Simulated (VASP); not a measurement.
# EuN (R-3m) in VASP: single point with LDA+U

Aim: the single point of EuN with LDA+U.

All numbers are computed with VASP 6.6.1; they aren't measurements. Logs are shortened: lines on timing, memory, paths and dates and some standing lists are left out, and cuts for length are marked.

## 1. The cell of the first run

It takes space group R-3m (No. 166, trigonal). Conventional cell: a = 2.563 Å, b = 2.563 Å, c = 12.266 Å, α = 90.00°, β = 90.00°, γ = 120.00°. Eu (site symmetry -3m) has 6 N at 2.52 Å and 6 Eu at 2.56 Å within 3.3 Å. N (site symmetry -3m) has 6 Eu at 2.52 Å and 6 N at 2.56 Å within 3.3 Å.

## 2. Single point, LDA+U, collinear spin, ferromagnetic start

The input, INCAR:

```
ALGO = Normal
EDIFF = 1E-6
ENCUT = 520
GGA = CA
ISIF = 2
ISMEAR = 0
ISPIN = 2
LASPH = T
LCHARG = T
LDAU = T
LDAUJ = 0 0
LDAUL = 3 -1
LDAUPRINT = 1
LDAUTYPE = 2
LDAUU = 8 0
LELF = T
LMAXMIX = 6
LORBIT = 11
LREAL = F
LVHAR = T
LWAVE = F
MAGMOM = 6 0
NBANDS = 22
NELM = 150
PREC = Accurate
SIGMA = 0.05
```

The input, KPOINTS:

```
k-points
0
Gamma
  8 8 8
```

The input, POSCAR:

```
EuN
1.0
    1.2814361300      0.7398374900      4.0885864100
   -1.2814361300      0.7398374900      4.0885864100
    0.0000000000     -1.4796749900      4.0885864100
Eu N
1 1
Direct
    0.5000000000      0.5000000000      0.5000000000
    0.0000000000      0.0000000000      0.0000000000
```

Potentials or basis: VASP PAW PBE potentials, release 64 (Eu, N).

Launch:

```bash
$ cat potpaw_PBE.64/Eu/POTCAR potpaw_PBE.64/N/POTCAR > POTCAR
$ mpirun -np 1 vasp_std > vasp.out
```

OUTCAR:

```text
EDIFF = 1E-6
   ENCUT = 520
   GGA = CA
   ISIF = 2
   ISMEAR = 0
   ISPIN = 2
   LASPH = T
   LORBIT = 11
   LREAL = F
   NELM = 150
   PREC = Accurate

 ion  position               nearest neighbor table
   1  0.500  0.500  0.500-   2 2.52   2 2.52   2 2.52   2 2.52   2 2.52   2 2.52
   2  0.000  0.000  0.000-   1 2.52   1 2.52   1 2.52   1 2.52   1 2.52   1 2.52

  LATTYP: Found a trigonal (rhomboedric) cell.
 ALAT       =     4.3481003782
 COS(alpha) =     0.8262900077

  Lattice vectors:

 A1 = (   1.2814361300,   0.7398374900,   4.0885864100)
 A2 = (  -1.2814361300,   0.7398374900,   4.0885864100)
 A3 = (   0.0000000000,  -1.4796749900,   4.0885864100)

Analysis of symmetry for initial positions (statically):
=====================================================================
 Subroutine PRICEL returns:
 Original cell was already a primitive cell.

 Routine SETGRP: Setting up the symmetry group for a
 trigonal (rhombohedral) supercell.

 Subroutine GETGRP returns: Found 12 space group operations
 (whereof 12 operations were pure point group operations)
 out of a pool of 12 trial point group operations.

The static configuration has the point symmetry D_3d.

Analysis of symmetry for dynamics (positions and initial velocities):
=====================================================================
 Subroutine PRICEL returns:
 Original cell was already a primitive cell.

 Routine SETGRP: Setting up the symmetry group for a
 trigonal (rhombohedral) supercell.
[... 192 lines left out ...]
  o =  0.0140  v =  0.0000  0.0000  0.0000  0.0000  0.0000  0.0000  0.0000  0.0000  0.0000 -0.8467 -0.0000 -0.0000  0.5321 -0.0000      0.0000  0.0000  0.0000  0.0000  0.0000  0.0000  0.0000  0.0000  0.0000  0.0000  0.0000  0.0000  0.0000  0.0000
  o =  0.0140  v =  0.0000  0.0000  0.0000  0.0000  0.0000  0.0000  0.0000  0.0000  0.5321  0.0000  0.0000 -0.8467 -0.0000  0.0000      0.0000  0.0000  0.0000  0.0000  0.0000  0.0000  0.0000  0.0000  0.0000  0.0000  0.0000  0.0000  0.0000  0.0000
  o =  0.9313  v =  0.9455 -0.0000  0.0000 -0.3255  0.0000  0.0000  0.0000  0.0000  0.0000  0.0000  0.0000  0.0000  0.0000  0.0000      0.0000  0.0000  0.0000  0.0000  0.0000  0.0000  0.0000  0.0000  0.0000  0.0000  0.0000  0.0000  0.0000  0.0000
  o =  0.9699  v = -0.0000  0.0000 -1.0000 -0.0000  0.0000 -0.0088  0.0000  0.0000  0.0000  0.0000  0.0000  0.0000  0.0000  0.0000      0.0000  0.0000  0.0000  0.0000  0.0000  0.0000  0.0000  0.0000  0.0000  0.0000  0.0000  0.0000  0.0000  0.0000
  o =  0.9699  v =  0.0000 -0.0088 -0.0000 -0.0000 -1.0000 -0.0000 -0.0000  0.0000  0.0000  0.0000  0.0000  0.0000  0.0000  0.0000      0.0000  0.0000  0.0000  0.0000  0.0000  0.0000  0.0000  0.0000  0.0000  0.0000  0.0000  0.0000  0.0000  0.0000
  o =  0.9710  v =  0.0000 -0.0000  0.0000 -0.0000 -0.0000  0.0000  1.0000  0.0000  0.0000  0.0000  0.0000  0.0000  0.0000  0.0000      0.0000  0.0000  0.0000  0.0000  0.0000  0.0000  0.0000  0.0000  0.0000  0.0000  0.0000  0.0000  0.0000  0.0000
  o =  0.9780  v =  0.3255  0.0000 -0.0000  0.9455 -0.0000  0.0000  0.0000  0.0000  0.0000  0.0000  0.0000  0.0000  0.0000  0.0000      0.0000  0.0000  0.0000  0.0000  0.0000  0.0000  0.0000  0.0000  0.0000  0.0000  0.0000  0.0000  0.0000  0.0000
  o =  0.9786  v = -0.0000  0.0000 -0.0088 -0.0000 -0.0000  1.0000  0.0000  0.0000  0.0000  0.0000  0.0000  0.0000  0.0000  0.0000      0.0000  0.0000  0.0000  0.0000  0.0000  0.0000  0.0000  0.0000  0.0000  0.0000  0.0000  0.0000  0.0000  0.0000
  o =  0.9786  v =  0.0000  1.0000  0.0000 -0.0000 -0.0088 -0.0000  0.0000  0.0000  0.0000  0.0000  0.0000  0.0000  0.0000  0.0000      0.0000  0.0000  0.0000  0.0000  0.0000  0.0000  0.0000  0.0000  0.0000  0.0000  0.0000  0.0000  0.0000  0.0000

 number of electron      22.0000004 magnetization       6.8153822

 Free energy of the ion-electron system (eV)
  ---------------------------------------------------
  ext. energy  EPLUGINS =         0.00000000
  ---------------------------------------------------
  free energy    TOTEN  =       -15.94355337 eV

  energy without entropy =      -15.94243235  energy(sigma->0) =      -15.94299286

 E-fermi :   5.8569     XC(G=0): -13.5970

 val. band max:        5.8448529955   @ k =  -0.3750   0.5000   0.2500
 cond. band min:       5.8749158584   @ k =   0.5000   0.1250  -0.0000
 fundamental gap:      0.0300628628
 Fermi energy:         5.8568657399

 spin component 1

 k-point     1 :       0.0000    0.0000    0.0000
  band No.  band energies     occupation
      1     -36.1984      1.00000
      2     -14.7602      1.00000
      3      -9.9711      1.00000
      4      -9.9711      1.00000
      5      -8.9240      1.00000
      6       1.4200      1.00000
[... 1193 lines left out ...]
     21      18.6349      0.00000
     22      23.4029      0.00000

 [... further k-points ...]
[... 5 lines left out ...]
  --------------------------------------------------------------------------------------
  -------------------------------------------------------------------------------------
  Total       12.2753304     12.2753303     -2.5716639      0.0000000      0.0000000      0.0000000
  in kB      845.6410161    845.6410132   -177.1605627      0.0000000      0.0000001      0.0000000
  external PRESSURE =     504.7071555 kB  Pullay stress =       0.0000000 kB

 VOLUME and BASIS-vectors are now :
 -----------------------------------------------------------------------------
  energy-cutoff  :      520.00
  volume of cell :       23.26
      direct lattice vectors                 reciprocal lattice vectors
     1.281436130  0.739837490  4.088586410     0.390187219  0.225274696  0.081527770
    -1.281436130  0.739837490  4.088586410    -0.390187219  0.225274696  0.081527770
     0.000000000 -1.479674990  4.088586410     0.000000000 -0.450549393  0.081527770

 POSITION                                       TOTAL-FORCE (eV/Angst)
 -----------------------------------------------------------------------------------
      0.00000     -0.00000      6.13288         0.000000     -0.000000     -0.000000
      0.00000      0.00000      0.00000        -0.000000      0.000000      0.000000
 -----------------------------------------------------------------------------------
    total drift:                               -0.000000      0.000000      0.000000

  FREE ENERGIE OF THE ION-ELECTRON SYSTEM (eV)
  ---------------------------------------------------
  free  energy   TOTEN  =       -15.9435533728 eV

  energy  without entropy=      -15.9424323523  energy(sigma->0) =      -15.94299286

 total charge

# of ion       s       p       d       f       tot
--------------------------------------------------
    1        2.057   5.766   0.979   6.822  15.625
    2        1.304   2.182   0.000   0.000   3.486
--------------------------------------------------
tot          3.361   7.948   0.979   6.822  19.111

 magnetization (x)

# of ion       s       p       d       f       tot
--------------------------------------------------
    1        0.005  -0.070   0.230   6.703   6.867
    2       -0.006  -0.199   0.000   0.000  -0.205
--------------------------------------------------
tot         -0.001  -0.269   0.230   6.703   6.662
```

stdout:

```text
POSCAR found type information on POSCAR EuN
 POSCAR found :  2 types and       2 ions
 scaLAPACK will be used
 -----------------------------------------------------------------------------
|                                                                             |
|                                                                             |
|     You enforced a specific xc type in the INCAR file but a different       |
|     I HOPE YOU KNOW WHAT YOU ARE DOING!                                     |
|                                                                             |
 -----------------------------------------------------------------------------

 LDA part: xc-table for (Slater(with rela. corr.)+CA(PZ))
 , standard interpolation
 POSCAR, INCAR and KPOINTS ok, starting setup
 FFT: planning ... GRIDC
 FFT: planning ... GRID_SOFT
 FFT: planning ... GRID
 WAVECAR not read
 entering main loop
```

It took 96 s on 1 thread of Intel Xeon Platinum 8375C at 2.90GHz (Ice Lake), shared host; peak memory 0.21 GiB.

What came out:

| Quantity | Value |
| --- | --- |
| Free energy | -15.9436 eV |
| Pressure | 50.5 GPa |
| Net moment | 6.82 μB per cell |
| Site moments | Eu +6.87; N -0.20 μB |
| Valence electrons inside the program's atomic spheres | Eu 15.62; N 3.49 |

Levels at points of the mesh, in eV from the Fermi level:
Spin up:
```csv
k point,band 11,band 12,band 13,band 14,band 15,band 16,band 17,band 18
"(0.00, 0.00, 0.00)",-2.07,-1.93,-0.95,0.08,2.24,2.24,3.59,3.59
"(0.50, 0.00, 0.00)",-2.27,-2.20,-2.11,-2.09,-2.02,0.17,6.19,10.14
"(0.50, 0.50, 0.00)",-2.26,-2.23,-2.19,-1.76,0.10,0.84,1.10,7.45
"(0.50, 0.50, 0.50)",-2.05,-2.05,-1.93,0.19,1.44,1.44,4.37,4.37
```
Spin down:
| k point | band 6 | band 7 | band 8 | band 9 | band 10 | band 11 |
| --- | --- | --- | --- | --- | --- | --- |
| (0.00, 0.00, 0.00) | -0.86 | 1.62 | 1.62 | 1.67 | 5.03 | 5.03 |
| (0.50, 0.00, 0.00) | -5.79 | -4.33 | -1.03 | -0.11 | 6.71 | 7.36 |
| (0.50, 0.50, 0.00) | -3.73 | -1.69 | -1.02 | 0.46 | 1.73 | 8.14 |
| (0.50, 0.50, 0.50) | -4.07 | 1.27 | 1.27 | 1.75 | 5.58 | 5.58 |

Eigenvalues of the final occupation matrices:
```
    site  spin  trace                         eigenvalues
site 1 f     1   6.78  0.93 0.97 0.97 0.97 0.98 0.98 0.98
site 1 f     2   0.06  0.00 0.01 0.01 0.01 0.01 0.01 0.01
```

Caveat: the PAW data sets were made with another functional, which shifts forces and pressure a little; spin-orbit coupling is left out, which moves the levels of the heavy elements; a cell with one magnetic atom can't hold antiferromagnetic order, which such compounds often take. The state reached can hang on the start; a lower one may exist.
